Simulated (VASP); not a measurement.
```xyz
2
Lattice="4.0213 -2.1929 -0.0019 4.0213 2.1929 -0.0019 2.8271 0.0000 3.6038" Properties=species:S:1:pos:R:3 pbc="T T T"
Sb     2.6322     0.0000     0.8387
Sb     8.3374     0.0000     2.7613
```

Level of theory: PBE GGA, VASP's PBE PAW potentials (set 64) (plane waves; VASP). Run with 480 eV cut-off, 8×8×8 Γ-centred mesh, Gaussian smearing of 0.050 eV, potentials Sb.

**Question.** Give the force on each atom (eV/Å).

**Answer.** 
```json
[
 {"atom": "Sb1", "Fx": "-0.366", "Fy": "0.000", "Fz": "-0.101"},
 {"atom": "Sb2", "Fx": "0.366", "Fy": "0.000", "Fz": "0.101"}
]
```

**Question.** Give the stress tensor in GPa (positive for a compressed cell).

**Answer.** 
```
-1.47   0.00   0.06
 0.00  -0.89   0.00
 0.06   0.00  -0.80
```
The pressure is its mean diagonal, -1.06 GPa.

The compound is Sb in the a7 structure. This cell was strained or had an atom moved on purpose.
